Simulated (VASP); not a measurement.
Output of a VASP run:

OSZICAR:
```
       N       E                     dE             d eps       ncg     rms          rms(c)
DAV:   1     0.339950050923E+02    0.33995E+02   -0.50578E+03  2400   0.100E+03
DAV:   2    -0.520821041060E+01   -0.39203E+02   -0.37242E+02  2846   0.175E+02
DAV:   3    -0.111987527338E+02   -0.59905E+01   -0.59747E+01  4508   0.515E+01
DAV:   4    -0.113364666759E+02   -0.13771E+00   -0.13765E+00  3250   0.101E+01
DAV:   5    -0.113391094813E+02   -0.26428E-02   -0.26427E-02  3686   0.113E+00    0.293E+00
DAV:   6    -0.111564121863E+02    0.18270E+00   -0.30989E-01  2562   0.251E+00    0.185E+00
DAV:   7    -0.111425834728E+02    0.13829E-01   -0.15869E-01  3174   0.198E+00    0.761E-01
DAV:   8    -0.111498806161E+02   -0.72971E-02   -0.20849E-02  2974   0.105E+00    0.200E-01
DAV:   9    -0.111499632926E+02   -0.82676E-04   -0.11214E-03  3460   0.207E-01    0.896E-02
DAV:  10    -0.111502692629E+02   -0.30597E-03   -0.51172E-04  2586   0.150E-01    0.365E-02
DAV:  11    -0.111502701755E+02   -0.91260E-06   -0.22406E-05  3404   0.372E-02    0.955E-03
DAV:  12    -0.111502723163E+02   -0.21408E-05   -0.58394E-06  2638   0.178E-02    0.234E-03
DAV:  13    -0.111502725001E+02   -0.18376E-06   -0.19134E-07  2178   0.432E-03
   1 F= -.11150273E+02 E0= -.11150273E+02  d E =-.737117E-10
```

OUTCAR:
```
------------------------ aborting loop because EDIFF is reached ----------------------------------------
  FORCE on cell =-STRESS in cart. coord.  units (eV):
  Direction    XX          YY          ZZ          XY          YZ          ZX
  --------------------------------------------------------------------------------------
  Total        0.2085718      0.2085718      0.2085718     -0.0000000      0.0000000      0.0000000
  in kB        6.6249098      6.6249098      6.6249098     -0.0000000      0.0000000      0.0000000
  external PRESSURE =       6.6249098 kB  Pullay stress =       0.0000000 kB
  volume of cell :       50.44
      direct lattice vectors                 reciprocal lattice vectors
     0.000000000  2.932595000  2.932595000    -0.170497460  0.170497460  0.170497460
     2.932595000  0.000000000  2.932595000     0.170497460 -0.170497460  0.170497460
     2.932595000  2.932595000  0.000000000     0.170497460  0.170497460 -0.170497460
 POSITION                                       TOTAL-FORCE (eV/Angst)
 -----------------------------------------------------------------------------------
      4.39889      4.39889      4.39889        -0.000000     -0.000000     -0.000000
      1.46630      1.46630      1.46630         0.000000      0.000000      0.000000
      0.00000      0.00000      0.00000        -0.000000      0.000000     -0.000000
 -----------------------------------------------------------------------------------
    total drift:                                0.000000      0.000000      0.000000
  FREE ENERGIE OF THE ION-ELECTRON SYSTEM (eV)
  ---------------------------------------------------
  free  energy   TOTEN  =       -11.1502725001 eV

  energy  without entropy=      -11.1502725000  energy(sigma->0) =      -11.15027250

 total charge

# of ion       s       p       d       tot
------------------------------------------
    1        2.019   0.057   0.000   2.076
    2        2.019   0.057   0.000   2.076
    3        1.419   2.537   0.005   3.961
--------------------------------------------------
tot          5.456   2.652   0.005   8.113
```
(Selected blocks of OUTCAR.)

### POSCAR
```
Li2Se
1
    0.0000000000     2.9325950000     2.9325950000
    2.9325950000     0.0000000000     2.9325950000
    2.9325950000     2.9325950000     0.0000000000
Li Se
2 1
Direct
  0.7500000000   0.7500000000   0.7500000000
  0.2500000000   0.2500000000   0.2500000000
  0.0000000000   0.0000000000   0.0000000000
```

### Question
Write an INCAR and KPOINTS that could have produced this output.

### Answer
One answer among several that fit: the input of the run itself, PBE GGA, plane waves, VASP's PBE PAW potentials (set 64).

### KPOINTS
```
Automatic mesh
0
Gamma
15 15 15
0 0 0
```

INCAR:
```
EDIFF = 1E-6
ISIF = 2   ! forces and stress, cell fixed
LREAL = .False.
GGA = PE
ENCUT = 400
ALGO = Normal   ! blocked Davidson
LWAVE = .False.
LORBIT = 11   ! lm-projected
LASPH = .True.
PREC = Accurate
SYSTEM = Li2Se
ISMEAR = -1
SIGMA = 0.05   ! width (eV)
LMAXMIX = 4   ! l cut-off of mixed one-centre charges
NELM = 100
LCHARG = .False.
NEDOS = 601
```

POTCAR, in this order: Li_sv Se (PBE.64 set). Program: vasp_std.

At this cut-off the stress carries a Pulay error, which pulls relaxed volumes low.

The structure comes from a computed database's Li2Se entry; how it stands against other phases isn't given here. The cell was not relaxed at this level. The run is one of a series of settings (NEDOS = 601, KPOINTS 15×15×15 Γ-centred mesh against the base run), some of them coarse on purpose.
